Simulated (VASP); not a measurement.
# LiF (a cell with a defect) in VASP: single point with PBEsol

Aim: the single point of LiF (a cell with a defect) with PBEsol.

Everything below comes from runs of VASP 6.6.1. Logs are shortened: lines on timing, memory, paths and dates and some standing lists are left out, and cuts for length are marked.

## 1. The cell of the first run

The cell holds a defect, 62 atoms: a = 8.015 Å, b = 8.015 Å, c = 8.015 Å, α = 90.00°, β = 90.00°, γ = 90.00°.

## 2. Single point, PBEsol

Input file INCAR:

```
PREC     = Accurate       # precision mode
ENCUT    = 520            # plane-wave cutoff, eV
EDIFF    = 1E-6           # SCF threshold, eV
ISMEAR   = -1             # smearing method
SIGMA    = 0.05           # smearing width, eV
LREAL    = Auto         
LASPH    = T              # aspherical terms in the spheres
NELM     = 100            # most SCF steps
ALGO     = Normal         # electronic algorithm
ISIF     = 2              # what is computed and relaxed
LWAVE    = F              # write WAVECAR
LCHARG   = T              # write CHGCAR
GGA      = PS             # functional
LELF     = T              # ELF
LVHAR    = T            
NBANDS   = 192            # bands
ISYM     = 0
```

Input file KPOINTS:

```
Automatic mesh
0
Gamma
  1 1 1
  0.25 0.25 0.25
```

Input file POSCAR:

```
LiF
1.0
    8.0151850000      0.0000000000      0.0000000000
    0.0000000000      8.0151850000      0.0000000000
    0.0000000000      0.0000000000      8.0151850000
F Li
31 31
Direct
    0.2492890000      0.0000900000      0.0003090000
    0.2464610000      0.0000900000      0.5003070000
    0.2464620000      0.5001120000      0.0003020000
    0.7524130000      0.0001100000      0.0003160000
    0.7539640000      0.0001330000      0.5003070000
    0.7539510000      0.5001020000      0.0003210000
    0.7546840000      0.5001070000      0.5003170000
    0.0023110000      0.2509240000      0.0003210000
    0.0105790000      0.2568900000      0.5003260000
    0.0023200000      0.7492870000      0.0003050000
    0.0104570000      0.7433800000      0.5003180000
    0.4995480000      0.2484370000      0.0003050000
    0.4955130000      0.2378210000      0.5003130000
    0.4995350000      0.7517670000      0.0003170000
    0.4955760000      0.7623940000      0.5003310000
    0.0023180000      0.0001110000      0.2511210000
    0.0023130000      0.0001040000      0.7495000000
    0.0105400000      0.5001110000      0.2570880000
    0.0105280000      0.5001080000      0.7435650000
    0.4995470000      0.0000980000      0.2486470000
    0.4995440000      0.0001240000      0.7519800000
    0.4955260000      0.5000810000      0.2380340000
    0.4955260000      0.5001000000      0.7626040000
    0.2512810000      0.2551830000      0.2553910000
    0.2512690000      0.2551670000      0.7452690000
    0.2512730000      0.7450180000      0.2554220000
    0.2512790000      0.7449940000      0.7451770000
    0.7512060000      0.2516860000      0.2519030000
    0.7511930000      0.2516790000      0.7487270000
    0.7512010000      0.7485230000      0.2518690000
    0.7511780000      0.7485360000      0.7487530000
    0.9988360000      0.0000990000      0.0002970000
    0.9964280000      0.0001070000      0.5003050000
    0.9964160000      0.5000990000      0.0002700000
    0.9784470000      0.5000780000      0.5002940000
    0.5032530000      0.0000930000      0.0003190000
    0.5063350000      0.0000990000      0.5003040000
    0.5063220000      0.5001230000      0.0003140000
    0.2526400000      0.2475380000      0.0002940000
    0.2572470000      0.2284590000      0.5003300000
    0.2526500000      0.7526710000      0.0003200000
    0.2572620000      0.7717420000      0.5003150000
    0.7491750000      0.2509220000      0.0003110000
    0.7368510000      0.2577240000      0.5003060000
    0.7491750000      0.7492870000      0.0003060000
    0.7369800000      0.7425010000      0.5002990000
    0.2526490000      0.0001230000      0.2477580000
    0.2526450000      0.0001110000      0.7528830000
    0.2572420000      0.5000720000      0.2286690000
    0.2572460000      0.5001100000      0.7719520000
    0.7491870000      0.0001120000      0.2511190000
    0.7491830000      0.0000980000      0.7494920000
    0.7369200000      0.5001050000      0.2579080000
    0.7368270000      0.5000900000      0.7426450000
    0.0004220000      0.2523240000      0.2525250000
    0.0004130000      0.2523300000      0.7480840000
    0.0004230000      0.7478830000      0.2525240000
    0.0003960000      0.7478670000      0.7480860000
    0.5004980000      0.2566730000      0.2568750000
    0.5004830000      0.2566150000      0.7438040000
    0.5005100000      0.7435390000      0.2568840000
    0.5005020000      0.7435380000      0.7437390000
```

Potentials or basis: VASP PAW PBE potentials, release 64 (F, Li_sv).

On the command line:

```console
> cat potpaw_PBE.64/F/POTCAR potpaw_PBE.64/Li_sv/POTCAR > POTCAR
> mpirun -np 1 vasp_std > vasp.out
```

OUTCAR:

```text
PREC = Accurate
   ENCUT = 520
   EDIFF = 1E-6
   ISMEAR = -1
   LREAL = Auto
   LASPH = T
   NELM = 100
   ISIF = 2
   GGA = PS
   ISYM = 0

 ion  position               nearest neighbor table
   1  0.249  0.000  0.000-  41 1.98  48 1.98  39 1.98  47 1.98  32 2.01  36 2.04
   2  0.246  0.000  0.500-  42 1.83  40 1.83  33 2.00  47 2.02  48 2.03  37 2.08
   3  0.246  0.500  0.000-  50 1.83  49 1.83  34 2.00  41 2.02  39 2.03  38 2.08
   4  0.752  0.000  0.000-  32 1.98  36 2.00  51 2.01  43 2.01  45 2.01  52 2.01
   5  0.754  0.000  0.500-  33 1.94  37 1.98  52 2.00  51 2.00  44 2.07  46 2.07
   6  0.754  0.500  0.000-  34 1.94  38 1.98  43 2.00  45 2.00  53 2.07  54 2.07
   7  0.755  0.500  0.500-  35 1.79  54 1.95  44 1.95  46 1.95  53 1.95
   8  0.002  0.251  0.000-  34 2.00  39 2.01  32 2.01  55 2.02  56 2.02  43 2.03
   9  0.011  0.257  0.500-  35 1.97  56 1.99  55 1.99  40 1.99  33 2.06  44 2.19
  10  0.002  0.749  0.000-  34 2.00  41 2.01  32 2.01  57 2.02  58 2.02  45 2.03
  11  0.010  0.743  0.500-  35 1.97  58 1.99  57 1.99  42 1.99  33 2.06  46 2.19
  12  0.500  0.248  0.000-  39 1.98  36 1.99  43 2.00  38 2.02  60 2.06  59 2.06
  13  0.496  0.238  0.500-  37 1.91  40 1.91  44 1.94  59 1.96  60 1.96
  14  0.500  0.752  0.000-  41 1.98  36 1.99  45 2.00  38 2.02  61 2.06  62 2.06
  15  0.496  0.762  0.500-  37 1.91  42 1.91  46 1.94  62 1.96  61 1.96
  16  0.002  0.000  0.251-  33 2.00  47 2.01  32 2.01  55 2.02  57 2.02  51 2.03
  17  0.002  0.000  0.749-  33 2.00  48 2.01  32 2.01  56 2.02  58 2.02  52 2.03
[... 31 lines left out ...]
  49  0.257  0.500  0.229-   3 1.83  22 1.91  24 1.98  26 1.98  18 1.99
  50  0.257  0.500  0.772-   3 1.83  23 1.91  27 1.98  25 1.98  19 1.99
  51  0.749  0.000  0.251-   5 2.00  20 2.00   4 2.01  28 2.02  30 2.02  16 2.03
  52  0.749  0.000  0.749-   5 2.00  21 2.00   4 2.01  31 2.02  29 2.02  17 2.03
  53  0.737  0.500  0.258-  22 1.94   7 1.95  30 1.99  28 1.99   6 2.07  18 2.19
  54  0.737  0.500  0.743-  23 1.94   7 1.95  29 1.99  31 2.00   6 2.07  19 2.19
  55  0.000  0.252  0.253-  18 1.99   9 1.99  28 2.00  24 2.01   8 2.02  16 2.02
  56  0.000  0.252  0.748-   9 1.99  19 1.99  29 2.00  25 2.01  17 2.02   8 2.02
  57  0.000  0.748  0.253-  18 1.99  11 1.99  30 2.00  26 2.01  10 2.02  16 2.02
  58  0.000  0.748  0.748-  19 1.99  11 1.99  31 2.00  27 2.01  10 2.02  17 2.02
  59  0.500  0.257  0.257-  22 1.96  13 1.96  24 2.00  28 2.01  12 2.06  20 2.06
  60  0.500  0.257  0.744-  23 1.96  13 1.96  25 2.00  29 2.01  21 2.06  12 2.06
  61  0.501  0.744  0.257-  15 1.96  22 1.96  26 2.00  30 2.01  20 2.06  14 2.06
  62  0.501  0.744  0.744-  15 1.96  23 1.96  27 2.00  31 2.01  14 2.06  21 2.06

IMPORTANT INFORMATION: All symmetrisations will be switched off!
NOSYMM: (Re-)initialisation of all symmetry stuff for point group C_1.

----------------------------------------------------------------------------------------

                                     Primitive cell

  volume of cell :     514.9211

  direct lattice vectors                    reciprocal lattice vectors
     8.015185000  0.000000000  0.000000000     0.124763184  0.000000000  0.000000000
     0.000000000  8.015185000  0.000000000     0.000000000  0.124763184  0.000000000
     0.000000000  0.000000000  8.015185000     0.000000000  0.000000000  0.124763184

  length of vectors
     8.015185000  8.015185000  8.015185000     0.124763184  0.124763184  0.124763184

  position of ions in fractional coordinates (direct lattice)
     0.249289000  0.000090000  0.000309000
     0.246461000  0.000090000  0.500307000
     0.246462000  0.500112000  0.000302000
     0.752413000  0.000110000  0.000316000
     0.753964000  0.000133000  0.500307000
     0.753951000  0.500102000  0.000321000
[... 54 lines left out ...]
     0.500510000  0.743539000  0.256884000
     0.500502000  0.743538000  0.743739000

  ion indices of the primitive-cell ions
   primitive index   ion index
                 1           1
                 2           2
                 3           3
                 4           4
                 5           5
                 6           6
[... 54 lines left out ...]
                61          61
                62          62

----------------------------------------------------------------------------------------

 KPOINTS: Automatic mesh

Automatic generation of k-mesh.
 Grid dimensions read from file:
 generate k-points for:    1    1    1

 Generating k-lattice:

  Cartesian coordinates                     Fractional coordinates (reciprocal lattice)
     0.124763184  0.000000000  0.000000000     1.000000000  0.000000000  0.000000000
     0.000000000  0.124763184  0.000000000     0.000000000  1.000000000  0.000000000
     0.000000000  0.000000000  0.124763184     0.000000000  0.000000000  1.000000000

  Length of vectors
     0.124763184  0.124763184  0.124763184

  Shift w.r.t. Gamma in fractional coordinates (k-lattice)
     0.250000000  0.250000000  0.250000000

 Subroutine IBZKPT returns following result:
 ===========================================

 Found      4 irreducible k-points:

 Following reciprocal coordinates:
            Coordinates               Weight
  0.250000  0.250000  0.250000      2.000000
 -0.250000  0.250000  0.250000      2.000000
 -0.250000 -0.250000  0.250000      2.000000
  0.250000 -0.250000  0.250000      2.000000
   k-points           NKPTS =      4   k-points in BZ     NKDIM =      4   number of bands    NBANDS=    192
   number of dos      NEDOS =    301   number of ions     NIONS =     62
   total plane-waves  NPLWV = 216000
   dimension x,y,z NGX =    60 NGY =   60 NGZ =   60
   dimension x,y,z NGXF=   120 NGYF=  120 NGZF=  120
   ions per type =              31  31
   NGX,Y,Z   is equivalent  to a cutoff of  12.44, 12.44, 12.44 a.u.
   NGXF,Y,Z  is equivalent  to a cutoff of  24.89, 24.89, 24.89 a.u.
 SYSTEM =  unknown system
   PREC   = accura    normal or accurate (medium, high low for compatibility)
   ISTART =      0    job   : 0-new  1-cont  2-samecut
   ICHARG =      2    charge: 1-file 2-atom 10-const
   ISPIN  =      1    spin polarized calculation?
   LNONCOLLINEAR =      F non collinear calculations
   LSORBIT =      F    spin-orbit coupling
   LASPH  =      T    aspherical Exc in radial PAW
   ENCUT  =  520.0 eV  38.22 Ry    6.18 a.u.  14.90 14.90 14.90*2*pi/ulx,y,z
   NELM   =    100;   NELMIN=  2; NELMDL= -5     # of ELM steps
   EDIFF  = 0.1E-05   stopping-criterion for ELM
   LREAL  =      T    real-space projection
   EDIFFG = 0.1E-04   stopping-criterion for IOM
   NSW    =      0    number of steps for IOM
   IBRION =     -1    ionic relax: 0-MD 1-quasi-New 2-CG
   NFREE  =      0    steps in history (QN), initial steepest desc. (CG)
   ISIF   =      2    stress and relaxation
   ISYM   =      0    0-nonsym 1-usesym 2-fastsym
   POTIM  = 0.5000    time-step for ionic-motion
   TEBEG  =    0.0;   TEEND  =   0.0 temperature during run
   PSTRESS=    0.0 pullay stress
   NELECT =     310.0000    total number of electrons
   NUPDOWN=      -1.0000    fix difference up-down
   EMIN   =  10.00;   EMAX   =-10.00  energy-range for DOS
   EFERMI =   0.00;   METHOD = LEGACY
   ISMEAR =    -1;   SIGMA  =   0.05  broadening in eV -4-tet -1-fermi 0-gaus
   EFERMI_NEDOS =   21; number of points for ismear=-14 and -15
   IALGO  =     38    algorithm
   IMIX   =      4    mixing-type and parameters
     AMIX     =   0.40;   BMIX     =  1.00
     AMIX_MAG =   1.60;   BMIX_MAG =  1.00
  volume/ion in A,a.u.               =       8.31        56.05
  Fermi-wavevector in a.u.,A,eV,Ry     =   1.382341  2.612246 25.998918  1.910867
  Thomas-Fermi vector in A             =   2.507041
   LORBIT       =      0    0 simple, 1 ext, 2 COOP (PROOUT), +10 PAW based schemes
   GGA     = PS    functional components
   LHFCALC =     F    Hartree Fock is set to
   AEXX    =    0.0000 exact exchange contribution
   IVDW    =     0    specifies the selected vdW correction
   LEPSILON=     F    determine dielectric tensor
   LRPA    =     F    only Hartree local field effects (RPA)
 non-spin polarized calculation
  energy-cutoff  :      520.00
  volume of cell :      514.92
 maximum number of plane-waves:     13823
   NGX = 29   NGY = 29   NGZ = 29

 number of electron     309.9999673 magnetization

 Free energy of the ion-electron system (eV)
  ---------------------------------------------------
  ext. energy  EPLUGINS =         0.00000000
  ---------------------------------------------------
  free energy    TOTEN  =      -304.08758552 eV

  energy without entropy =     -304.08758552  energy(sigma->0) =     -304.08758552

 E-fermi :   0.2784     XC(G=0): -10.0565

 val. band max:       -1.1170670908   @ k =  -0.2500  -0.2500   0.2500
 cond. band min:       6.4968155858   @ k =   0.2500  -0.2500   0.2500
 fundamental gap:      7.6138826766
 Fermi energy:         0.2784194511

 k-point     1 :       0.2500    0.2500    0.2500
  band No.  band energies     occupation
      1     -41.5499      2.00000
      2     -41.5425      2.00000
      3     -41.5364      2.00000
      4     -41.5310      2.00000
      5     -41.5174      2.00000
      6     -41.5050      2.00000
[... 669 lines left out ...]
    166      10.1871      0.00000
    167      10.5148      0.00000
 [bands above 167 left out]

------------------------ aborting loop because EDIFF is reached ----------------------------------------

  FORCE on cell =-STRESS in cart. coord.  units (eV):
  Direction    XX          YY          ZZ          XY          YZ          ZX
  --------------------------------------------------------------------------------------
  -------------------------------------------------------------------------------------
  Total       -0.7304021      0.4686470      0.4659296     -0.0030199     -0.0014186      0.0014117
  in kB       -2.2726468      1.4581957      1.4497403     -0.0093965     -0.0044141      0.0043925
  external PRESSURE =       0.2117630 kB  Pullay stress =       0.0000000 kB

 VOLUME and BASIS-vectors are now :
 -----------------------------------------------------------------------------
  energy-cutoff  :      520.00
  volume of cell :      514.92
      direct lattice vectors                 reciprocal lattice vectors
     8.015185000  0.000000000  0.000000000     0.124763184  0.000000000  0.000000000
     0.000000000  8.015185000  0.000000000     0.000000000  0.124763184  0.000000000
     0.000000000  0.000000000  8.015185000     0.000000000  0.000000000  0.124763184

 POSITION                                       TOTAL-FORCE (eV/Angst)
 -----------------------------------------------------------------------------------
      1.99810      0.00072      0.00248        -0.003078      0.000706      0.002099
      1.97543      0.00072      4.01005         0.008639      0.000068      0.000343
      1.97544      4.00849      0.00242         0.008474     -0.000749      0.000977
      6.03073      0.00088      0.00253        -0.002960     -0.001449     -0.001802
      6.04316      0.00107      4.01005        -0.008056      0.000379      0.001494
      6.04306      4.00841      0.00257        -0.008112      0.000341      0.001429
[... 54 lines left out ...]
      4.01168      5.95960      2.05897         0.004051      0.005685     -0.005855
      4.01162      5.95959      5.96121         0.004004      0.005963      0.006632
 -----------------------------------------------------------------------------------
    total drift:                               -0.021765      0.008450      0.011171

  FREE ENERGIE OF THE ION-ELECTRON SYSTEM (eV)
  ---------------------------------------------------
  free  energy   TOTEN  =      -304.0875855150 eV

  energy  without entropy=     -304.0875855150  energy(sigma->0) =     -304.08758552
```

It took 20 min on 1 thread of Intel Xeon 8259CL, shared host; peak memory 0.63 GiB.

Results:

```
Free energy            : -304.0876 eV
Largest force          : 0.048 eV/Å
Band gap on the k mesh : 7.61 eV
```

Forces in eV/Å, atoms in the order of the input:
```
F   -0.003  0.001  0.002
F    0.009  0.000  0.000
F    0.008 -0.001  0.001
F   -0.003 -0.001 -0.002
F   -0.008  0.000  0.001
F   -0.008  0.000  0.001
F   -0.030  0.000  0.000
F   -0.001 -0.001 -0.001
F   -0.003 -0.007  0.000
F   -0.001  0.001  0.000
F   -0.002  0.007  0.000
F    0.003  0.002  0.000
F    0.000  0.012  0.001
F    0.003 -0.001 -0.002
F    0.001 -0.012 -0.002
F   -0.002  0.000 -0.001
F   -0.001  0.000  0.002
F   -0.003 -0.001 -0.007
F   -0.004  0.000  0.007
F    0.001  0.001  0.000
F    0.002 -0.001 -0.002
F   -0.001  0.001  0.011
F    0.003 -0.001 -0.011
F   -0.001 -0.004 -0.004
F    0.001 -0.003  0.003
F   -0.001  0.003 -0.005
F   -0.001  0.004  0.005
F    0.001 -0.003 -0.005
F    0.002 -0.001  0.000
F    0.001  0.003 -0.004
F    0.002  0.000  0.000
Li  -0.006  0.001  0.002
Li   0.002  0.000  0.001
Li   0.002  0.001  0.001
Li   0.048  0.001  0.001
Li  -0.001  0.001  0.002
Li  -0.007  0.000 -0.001
Li  -0.007  0.000 -0.001
Li  -0.001  0.001  0.000
Li  -0.009  0.029  0.001
Li  -0.001 -0.001 -0.001
Li  -0.008 -0.031  0.001
Li  -0.003  0.005  0.002
Li   0.010 -0.008  0.000
Li  -0.003 -0.003  0.002
Li   0.008  0.008  0.000
Li  -0.001 -0.001  0.000
Li  -0.001  0.000  0.000
Li  -0.009  0.001  0.028
Li  -0.007  0.000 -0.031
Li  -0.003  0.001  0.006
Li  -0.003  0.001 -0.002
Li   0.009  0.000 -0.008
Li   0.011  0.000  0.010
Li   0.000 -0.002 -0.003
Li   0.000 -0.002  0.002
Li   0.000  0.002 -0.003
Li   0.000  0.001  0.002
Li   0.003 -0.006 -0.007
Li   0.004 -0.006  0.006
Li   0.004  0.006 -0.006
Li   0.004  0.006  0.007
```

Caveat: the k points lie up to 0.78 Å⁻¹ apart; the cutoff is under 1.25 times the usual one of these potentials, so pressure, stress and relaxed cells hold a basis-set (Pulay) error; the PAW data sets were made with another functional, which shifts forces and pressure a little.
